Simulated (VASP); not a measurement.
# Ti₄Au₄C: nudged elastic band

Ti₄Au₄C, defect, 9 atoms in the cell. PBE, nudged elastic band; PAW potentials Au, Ti_sv, C (PBE set).

Path: an interstitial C atom hops to the next site of its kind; Moving images: 3.

## Input

INCAR.step1:
```
SYSTEM = Ti4Au4C
ALGO = Normal
EDIFF = 1E-6
EDIFFG = -0.02
ENCUT = 400
IBRION = 2
ISIF = 2
ISMEAR = 1
KPAR = 6
LASPH = .True.
LCHARG = .False.
LREAL = .False.
LWAVE = .False.
NELM = 100
NSW = 100
POTIM = 0.5
PREC = Normal
SIGMA = 0.1
```

INCAR.step3, as INCAR.step1 but for:
```
- EDIFFG = -0.02
- IBRION = 2
- ISIF = 2
- KPAR = 6
- POTIM = 0.5
+ EDIFFG = -0.05
+ IBRION = 1
+ IMAGES = 3
+ KPAR = 2
+ POTIM = 0.3
+ SPRING = -5
```

KPOINTS:
```
k-points
0
Gamma
  5 5 5
```

00/POSCAR:
```
Ti4Au4C
1.0
    0.0000000000      3.3222621800      6.1029219600
    3.3222621800      0.0000000000      6.1029219600
    3.3222621800      3.3222621800      0.0000000000
Au Ti C
4 4 1
Direct
    0.0453305090      0.6099332322      0.9546694910
    0.6099332322      0.0453305090      0.3900667678
    0.4546694910      0.8900667678      0.1099332322
    0.8900667678      0.4546694910      0.5453305090
    0.8350744727      0.2943199707      0.1649255273
    0.2943199707      0.8350744727      0.7056800293
    0.6649255273      0.2056800293      0.7943199707
    0.2056800293      0.6649255273      0.3350744727
    0.2500000000      0.2500000000      0.7500000000
```

01/POSCAR:
```
Ti4Au4C
1.0
    0.0000000000      3.3222621800      6.1029219600
    3.3222621800      0.0000000000      6.1029219600
    3.3222621800      3.3222621800      0.0000000000
Au Ti C
4 4 1
Direct
    0.0479756694      0.6037351950      0.9515691355
    0.6489244704      0.0215414482      0.4078087588
    0.4520247526      0.8962649208      0.1032782675
    0.8510760801      0.4784553534      0.5782698572
    0.8385518076      0.2936838359      0.1916942963
    0.2903235255      0.8345982630      0.7119435973
    0.6614461100      0.2063207919      0.8241746844
    0.2096757952      0.6654024494      0.3367114569
    0.2499998901      0.2499996414      0.6445499460
```

02/POSCAR:
```
Ti4Au4C
1.0
    0.0000000000      3.3222621800      6.1029219600
    3.3222621800      0.0000000000      6.1029219600
    3.3222621800      3.3222621800      0.0000000000
Au Ti C
4 4 1
Direct
    0.0463619421      0.6055757014      0.9637136596
    0.6685431266      0.0099567902      0.4339166361
    0.4536386712      0.8944250247      0.1156483274
    0.8314572293      0.4900401449      0.6124265495
    0.8392014267      0.2937949108      0.2062007922
    0.2871150362      0.8350846251      0.7170719913
    0.6607993750      0.2062064101      0.8388539487
    0.2128815713      0.6649176031      0.3390131565
    0.2500001705      0.2500002408      0.5231549375
```

03/POSCAR:
```
Ti4Au4C
1.0
    0.0000000000      3.3222621800      6.1029219600
    3.3222621800      0.0000000000      6.1029219600
    3.3222621800      3.3222621800      0.0000000000
Au Ti C
4 4 1
Direct
    0.0479493869      0.6037701317      0.9552845984
    0.6487918974      0.0215815683      0.4763849132
    0.4520511044      0.8962299175      0.1070055266
    0.8512087987      0.4784147963      0.6467674033
    0.8385611484      0.2936622560      0.2303612251
    0.2903400779      0.8346333935      0.7187960005
    0.6614372930      0.2063421852      0.8622928760
    0.2096598956      0.6653666863      0.3439380508
    0.2499999165      0.2499995463      0.4091694813
```

04/POSCAR:
```
Ti4Au4C
1.0
    0.0000000000      3.3222621800      6.1029219600
    3.3222621800      0.0000000000      6.1029219600
    3.3222621800      3.3222621800      0.0000000000
Au Ti C
4 4 1
Direct
    0.0453305620      0.6099327540      0.9456228016
    0.6099327540      0.0453305620      0.5102249935
    0.4546694380      0.8900672460      0.1008861176
    0.8900672460      0.4546694380      0.6654883095
    0.8350741025      0.2943207457      0.2612348099
    0.2943207457      0.8350741025      0.7204814531
    0.6649258975      0.2056792543      0.8906296580
    0.2056792543      0.6649258975      0.3498763013
    0.2500000000      0.2500000000      0.3055555556
```

POSCAR.step1:
```
Ti4Au4C
1.0
    0.0000000000      3.3222621800      6.1029219600
    3.3222621800      0.0000000000      6.1029219600
    3.3222621800      3.3222621800      0.0000000000
Au Ti C
4 4 1
Direct
    0.0698275750      0.5698275750      0.9301724250
    0.5698275750      0.0698275750      0.4301724250
    0.4301724250      0.9301724250      0.0698275750
    0.9301724250      0.4301724250      0.5698275750
    0.8177505750      0.3177505750      0.1822494250
    0.3177505750      0.8177505750      0.6822494250
    0.6822494250      0.1822494250      0.8177505750
    0.1822494250      0.6822494250      0.3177505750
    0.2500000000      0.2500000000     -0.2500000000
```

POSCAR.step2:
```
Ti4Au4C
1.0
    0.0000000000      3.3222621800      6.1029219600
    3.3222621800      0.0000000000      6.1029219600
    3.3222621800      3.3222621800      0.0000000000
Au Ti C
4 4 1
Direct
    0.0698275750      0.5698275750      0.9301724250
    0.5698275750      0.0698275750      0.4301724250
    0.4301724250      0.9301724250      0.0698275750
    0.9301724250      0.4301724250      0.5698275750
    0.8177505750      0.3177505750      0.1822494250
    0.3177505750      0.8177505750      0.6822494250
    0.6822494250      0.1822494250      0.8177505750
    0.1822494250      0.6822494250      0.3177505750
    0.2500000000      0.2500000000     -0.7500000000
```

Commands (each step's output is kept before the next begins):
```
cat potpaw_PBE.64/Au/POTCAR potpaw_PBE.64/Ti_sv/POTCAR potpaw_PBE.64/C/POTCAR > POTCAR
cp INCAR.step1 INCAR
cp POSCAR.step1 POSCAR
mpirun -np 6 vasp_std > vasp.out
cp POSCAR.step2 POSCAR
mpirun -np 6 vasp_std > vasp.out
# 00 and 04 hold the relaxed ends; the images between are interpolated (pair-distance (IDPP))
cp INCAR.step3 INCAR
mpirun -np 6 vasp_std > vasp.out
```

## Result

- Barrier (eV): 1.405
- Barrier of the reverse step (eV): 1.405
- Energy of the second end over the first (eV): 0.000
- Top of the path (share of its length): 0.50
- Length of the path (Å): 2.95
- Steps of the band: 11
- Ionic steps, all stages: 33
- Electronic steps, all stages: 544

Energy along the relaxed band:

| Image | Distance along the path (Å) | Energy above the first end (eV) | Slope along the path (eV/Å) | Largest force across the path (eV/Å) |
|---|---|---|---|---|
| 0 | 0.000 | 0.000 | relaxed end |  |
| 1 | 0.741 | 0.577 | 1.466 | 0.020 |
| 2 | 1.480 | 1.405 | -0.013 | 0.043 |
| 3 | 2.217 | 0.571 | -1.464 | 0.034 |
| 4 | 2.954 | 0.000 | relaxed end |  |

The two ends have the same energy within 0.01 eV.

Limits: the cell holds 9 atoms, so the vacancy or interstitial meets its own images and the barrier isn't that of a lone defect; the middle image stays on the straight, symmetric line between the sites; a way around it wasn't tried.

VASP 6.6.1 took 2712 s on 6 cores (AMD EPYC 7R43 (Zen 3)), a shared host.
